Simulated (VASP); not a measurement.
# BiAuO3 (Pm-3m) in VASP: notebook

Runs on BiAuO3. Level: PBEsol. Tasks: single point, relaxation of cell and atoms.

Everything below comes from runs of VASP 6.6.1. Logs are shortened: lines on timing, memory, paths and dates and some standing lists are left out, and cuts for length are marked.

## 1. The cell of the first run

The structure is cubic, space group Pm-3m (No. 221). Conventional cell: a = 4.089 Å, b = 4.089 Å, c = 4.089 Å, α = 90.00°, β = 90.00°, γ = 90.00°. Within 3.8 Å of Bi (site symmetry m-3m) lie 12 O at 2.89 Å and 8 Au at 3.54 Å. Au (site symmetry m-3m) has 6 O at 2.04 Å within 2.7 Å. O (site symmetry 4/mmm) has 2 Au at 2.04 Å within 2.7 Å.

## 2. Single point, PBEsol

INCAR reads:

```
  PREC = Accurate
  ENCUT = 520
  EDIFF = 1E-7
  ISMEAR = -1
  SIGMA = 0.02
  LREAL = F
  LASPH = T
  NELM = 60
  ALGO = Normal
  ISIF = 2
  LWAVE = F
  LCHARG = T
  GGA = PS
  LELF = T
  LVHAR = T
  NBANDS = 30
```

KPOINTS reads:

```
regular mesh
0
Gamma
  6 6 6
```

POSCAR reads:

```
BiAuO3
1.0
    4.0889613641      0.0000000000      0.0000000000
    0.0000000000      4.0889613641      0.0000000000
    0.0000000000      0.0000000000      4.0889613641
Bi Au O
1 1 3
Direct
    0.0000000000      0.0000000000      0.0000000000
    0.5000000000      0.5000000000      0.5000000000
    0.5000000000      0.5000000000      0.0000000000
    0.5000000000      0.0000000000      0.5000000000
    0.0000000000      0.5000000000      0.5000000000
```

Potentials or basis: VASP PAW PBE potentials, release 64 (Bi_d, Au, O).

Run with:

```sh
cat potpaw_PBE.64/Bi_d/POTCAR potpaw_PBE.64/Au/POTCAR potpaw_PBE.64/O/POTCAR > POTCAR
mpirun -np 1 vasp_std > vasp.out
```

OUTCAR:

```text
PREC = Accurate
   ENCUT = 520
   EDIFF = 1E-7
   ISMEAR = -1
   LREAL = F
   LASPH = T
   NELM = 60
   ISIF = 2
   GGA = PS

 ion  position               nearest neighbor table
   1  0.000  0.000  0.000-   3 2.89   4 2.89   5 2.89   4 2.89   5 2.89   3 2.89   5 2.89   5 2.89
                             3 2.89   4 2.89   4 2.89   3 2.89   2 3.54   2 3.54   2 3.54   2 3.54
   2  0.500  0.500  0.500-   3 2.04   4 2.04   5 2.04   3 2.04   4 2.04   5 2.04   1 3.54   1 3.54
                             1 3.54   1 3.54   1 3.54   1 3.54   1 3.54   1 3.54
   3  0.500  0.500  0.000-   2 2.04   2 2.04   1 2.89   1 2.89   1 2.89   1 2.89
   4  0.500  0.000  0.500-   2 2.04   2 2.04   1 2.89   1 2.89   1 2.89   1 2.89
   5  0.000  0.500  0.500-   2 2.04   2 2.04   1 2.89   1 2.89   1 2.89   1 2.89

  LATTYP: Found a simple cubic cell.
 ALAT       =     4.0889613641

  Lattice vectors:

 A1 = (   4.0889613641,   0.0000000000,   0.0000000000)
 A2 = (   0.0000000000,   4.0889613641,   0.0000000000)
 A3 = (   0.0000000000,   0.0000000000,   4.0889613641)

Analysis of symmetry for initial positions (statically):
=====================================================================
 Subroutine PRICEL returns:
 Original cell was already a primitive cell.

 Routine SETGRP: Setting up the symmetry group for a
 simple cubic supercell.

 Subroutine GETGRP returns: Found 48 space group operations
 (whereof 48 operations were pure point group operations)
 out of a pool of 48 trial point group operations.

The static configuration has the point symmetry O_h .

Analysis of symmetry for dynamics (positions and initial velocities):
=====================================================================
 Subroutine PRICEL returns:
 Original cell was already a primitive cell.

 Routine SETGRP: Setting up the symmetry group for a
 simple cubic supercell.

 Subroutine GETGRP returns: Found 48 space group operations
 (whereof 48 operations were pure point group operations)
 out of a pool of 48 trial point group operations.

The dynamic configuration has the point symmetry O_h .

 Subroutine INISYM returns: Found 48 space group operations
 (whereof 48 operations are pure point group operations),
 and found     1 'primitive' translations

----------------------------------------------------------------------------------------

                                     Primitive cell

  volume of cell :      68.3658

  direct lattice vectors                    reciprocal lattice vectors
     4.088961364  0.000000000  0.000000000     0.244560883  0.000000000  0.000000000
     0.000000000  4.088961364  0.000000000     0.000000000  0.244560883  0.000000000
     0.000000000  0.000000000  4.088961364     0.000000000  0.000000000  0.244560883

  length of vectors
     4.088961364  4.088961364  4.088961364     0.244560883  0.244560883  0.244560883

  position of ions in fractional coordinates (direct lattice)
     0.000000000  0.000000000  0.000000000
     0.500000000  0.500000000  0.500000000
     0.500000000  0.500000000  0.000000000
     0.500000000  0.000000000  0.500000000
     0.000000000  0.500000000  0.500000000

  ion indices of the primitive-cell ions
   primitive index   ion index
                 1           1
                 2           2
                 3           3
                 4           4
                 5           5

----------------------------------------------------------------------------------------

 KPOINTS: regular mesh

Automatic generation of k-mesh.
 Grid dimensions read from file:
 generate k-points for:    6    6    6

 Generating k-lattice:

  Cartesian coordinates                     Fractional coordinates (reciprocal lattice)
     0.040760147  0.000000000  0.000000000     0.166666667  0.000000000  0.000000000
     0.000000000  0.040760147  0.000000000     0.000000000  0.166666667  0.000000000
     0.000000000  0.000000000  0.040760147     0.000000000  0.000000000  0.166666667

  Length of vectors
     0.040760147  0.040760147  0.040760147

  Shift w.r.t. Gamma in fractional coordinates (k-lattice)
     0.000000000  0.000000000  0.000000000

 Subroutine IBZKPT returns following result:
 ===========================================

 Found     20 irreducible k-points:

 Following reciprocal coordinates:
            Coordinates               Weight
  0.000000  0.000000  0.000000      1.000000
  0.166667  0.000000  0.000000      6.000000
  0.333333  0.000000  0.000000      6.000000
  0.500000  0.000000  0.000000      3.000000
  0.166667  0.166667  0.000000     12.000000
  0.333333  0.166667  0.000000     24.000000
[... 12 lines left out ...]
  0.500000  0.500000  0.333333      6.000000
  0.500000  0.500000  0.500000      1.000000
   k-points           NKPTS =     20   k-points in BZ     NKDIM =     20   number of bands    NBANDS=     30
   number of dos      NEDOS =    301   number of ions     NIONS =      5
   total plane-waves  NPLWV =  27000
   dimension x,y,z NGX =    30 NGY =   30 NGZ =   30
   dimension x,y,z NGXF=    60 NGYF=   60 NGZF=   60
   ions per type =               1   1   3
   NGX,Y,Z   is equivalent  to a cutoff of  12.20, 12.20, 12.20 a.u.
   NGXF,Y,Z  is equivalent  to a cutoff of  24.39, 24.39, 24.39 a.u.
 SYSTEM =  unknown system
   PREC   = accura    normal or accurate (medium, high low for compatibility)
   ISTART =      0    job   : 0-new  1-cont  2-samecut
   ICHARG =      2    charge: 1-file 2-atom 10-const
   ISPIN  =      1    spin polarized calculation?
   LNONCOLLINEAR =      F non collinear calculations
   LSORBIT =      F    spin-orbit coupling
   LASPH  =      T    aspherical Exc in radial PAW
   ENCUT  =  520.0 eV  38.22 Ry    6.18 a.u.   7.60  7.60  7.60*2*pi/ulx,y,z
   NELM   =     60;   NELMIN=  2; NELMDL= -5     # of ELM steps
   EDIFF  = 0.1E-06   stopping-criterion for ELM
   LREAL  =      F    real-space projection
   EDIFFG = 0.1E-05   stopping-criterion for IOM
   NSW    =      0    number of steps for IOM
   IBRION =     -1    ionic relax: 0-MD 1-quasi-New 2-CG
   NFREE  =      0    steps in history (QN), initial steepest desc. (CG)
   ISIF   =      2    stress and relaxation
   ISYM   =      2    0-nonsym 1-usesym 2-fastsym
   POTIM  = 0.5000    time-step for ionic-motion
   TEBEG  =    0.0;   TEEND  =   0.0 temperature during run
   PSTRESS=    0.0 pullay stress
   NELECT =      44.0000    total number of electrons
   NUPDOWN=      -1.0000    fix difference up-down
   EMIN   =  10.00;   EMAX   =-10.00  energy-range for DOS
   EFERMI =   0.00;   METHOD = LEGACY
   ISMEAR =    -1;   SIGMA  =   0.02  broadening in eV -4-tet -1-fermi 0-gaus
   EFERMI_NEDOS =   21; number of points for ismear=-14 and -15
   IALGO  =     38    algorithm
   IMIX   =      4    mixing-type and parameters
     AMIX     =   0.40;   BMIX     =  1.00
     AMIX_MAG =   1.60;   BMIX_MAG =  1.00
  volume/ion in A,a.u.               =      13.67        92.27
  Fermi-wavevector in a.u.,A,eV,Ry     =   1.413447  2.671027 27.182142  1.997831
  Thomas-Fermi vector in A             =   2.535091
   LORBIT       =      0    0 simple, 1 ext, 2 COOP (PROOUT), +10 PAW based schemes
   GGA     = PS    functional components
   LHFCALC =     F    Hartree Fock is set to
   AEXX    =    0.0000 exact exchange contribution
   IVDW    =     0    specifies the selected vdW correction
   LEPSILON=     F    determine dielectric tensor
   LRPA    =     F    only Hartree local field effects (RPA)
 non-spin polarized calculation
  energy-cutoff  :      520.00
  volume of cell :       68.37
 maximum number of plane-waves:      1856
   NGX = 15   NGY = 15   NGZ = 15

 number of electron      43.9999970 magnetization

 Free energy of the ion-electron system (eV)
  ---------------------------------------------------
  ext. energy  EPLUGINS =         0.00000000
  ---------------------------------------------------
  free energy    TOTEN  =       -24.70230129 eV

  energy without entropy =      -24.69708768  energy(sigma->0) =      -24.69969448

 E-fermi :   7.5996     XC(G=0): -11.6866

 val. band max:        7.5565540082   @ k =   0.3333   0.3333   0.1667
 cond. band min:       7.6040104627   @ k =   0.5000   0.3333   0.1667
 fundamental gap:      0.0474564545
 Fermi energy:         7.5996261609

 k-point     1 :       0.0000    0.0000    0.0000
  band No.  band energies     occupation
      1     -16.8131      2.00000
      2     -16.8131      2.00000
      3     -16.7759      2.00000
      4     -16.7759      2.00000
      5     -16.7759      2.00000
      6     -12.1742      2.00000
[... 22 lines left out ...]
     29      14.2791      0.00000
     30      19.4009      0.00000

 k-point     2 :       0.1667    0.0000    0.0000
  band No.  band energies     occupation
      1     -16.8114      2.00000
      2     -16.8062      2.00000
      3     -16.7781      2.00000
      4     -16.7781      2.00000
      5     -16.7757      2.00000
      6     -12.0571      2.00000
[... 22 lines left out ...]
     29      15.2615      0.00000
     30      19.4585      0.00000

 k-point     3 :       0.3333    0.0000    0.0000
  band No.  band energies     occupation
      1     -16.8078      2.00000
      2     -16.7923      2.00000
      3     -16.7826      2.00000
      4     -16.7826      2.00000
      5     -16.7753      2.00000
      6     -11.7943      2.00000
[... 22 lines left out ...]
     29      16.9220      0.00000
     30      18.9353      0.00000

 k-point     4 :       0.5000    0.0000    0.0000
  band No.  band energies     occupation
      1     -16.8061      2.00000
      2     -16.7854      2.00000
      3     -16.7848      2.00000
      4     -16.7848      2.00000
      5     -16.7751      2.00000
      6     -11.6409      2.00000
[... 484 lines left out ...]
     29      16.3690      0.00000
     30      17.7757      0.00000

 k-point    19 :       0.5000    0.5000    0.3333
  band No.  band energies     occupation
      1     -16.8058      2.00000
      2     -16.7997      2.00000
      3     -16.7997      2.00000
      4     -16.7730      2.00000
      5     -16.7666      2.00000
      6     -10.7588      2.00000
[... 22 lines left out ...]
     29      15.7566      0.00000
     30      17.5911      0.00000

 k-point    20 :       0.5000    0.5000    0.5000
  band No.  band energies     occupation
      1     -16.8049      2.00000
      2     -16.8049      2.00000
      3     -16.8049      2.00000
      4     -16.7664      2.00000
      5     -16.7664      2.00000
      6     -10.6005      2.00000
[... 22 lines left out ...]
     29      14.9550      0.00000
     30      17.6333      0.00000

------------------------ aborting loop because EDIFF is reached ----------------------------------------

  FORCE on cell =-STRESS in cart. coord.  units (eV):
  Direction    XX          YY          ZZ          XY          YZ          ZX
  --------------------------------------------------------------------------------------
  -------------------------------------------------------------------------------------
  Total        0.0562024      0.0562024      0.0562024      0.0000000     -0.0000000      0.0000000
  in kB        1.3171231      1.3171231      1.3171231      0.0000000     -0.0000000      0.0000000
  external PRESSURE =       1.3171231 kB  Pullay stress =       0.0000000 kB

 VOLUME and BASIS-vectors are now :
 -----------------------------------------------------------------------------
  energy-cutoff  :      520.00
  volume of cell :       68.37
      direct lattice vectors                 reciprocal lattice vectors
     4.088961364  0.000000000  0.000000000     0.244560883  0.000000000  0.000000000
     0.000000000  4.088961364  0.000000000     0.000000000  0.244560883  0.000000000
     0.000000000  0.000000000  4.088961364     0.000000000  0.000000000  0.244560883

 POSITION                                       TOTAL-FORCE (eV/Angst)
 -----------------------------------------------------------------------------------
      0.00000      0.00000      0.00000         0.000000      0.000000      0.000000
      2.04448      2.04448      2.04448         0.000000      0.000000      0.000000
      2.04448      2.04448      0.00000         0.000000      0.000000      0.000000
      2.04448      0.00000      2.04448         0.000000      0.000000      0.000000
      0.00000      2.04448      2.04448         0.000000      0.000000      0.000000
 -----------------------------------------------------------------------------------
    total drift:                                0.000000      0.000000     -0.000000

  FREE ENERGIE OF THE ION-ELECTRON SYSTEM (eV)
  ---------------------------------------------------
  free  energy   TOTEN  =       -24.7023012901 eV

  energy  without entropy=      -24.6970876790  energy(sigma->0) =      -24.69969448
```

Run time: 23 s. Hardware: 1 thread of Intel Xeon Platinum 8559C (Emerald Rapids), shared host; peak memory 0.19 GiB.

What came out:

```
Free energy            : -24.7023 eV
Pressure               : 0.1 GPa
Band gap on the k mesh : zero (bands 22 and 23 overlap by 5.59 eV)
```

Levels at points of the mesh, in eV from the Fermi level:
```tsv
k point	band 18	band 19	band 20	band 21	band 22	band 23	band 24	band 25	band 26	band 27
(0.00, 0.00, 0.00)	-3.24	-3.11	-3.11	-3.11	-2.86	-2.86	2.89	2.89	2.89	3.90
(0.50, 0.00, 0.00)	-2.94	-2.86	-2.80	-1.79	-1.79	-1.17	0.18	1.91	1.91	7.63
(0.50, 0.50, 0.00)	-2.10	-1.65	-1.51	-1.51	-1.08	0.62	1.36	1.36	3.23	8.22
(0.50, 0.50, 0.50)	-2.27	-2.11	-2.11	-2.11	2.73	2.73	2.73	3.23	3.23	7.36
```

Caveat: the PAW data sets were made with another functional, which shifts forces and pressure a little; spin-orbit coupling is left out, which moves the levels of the heavy elements.

(Continued in part 2 of 2.)
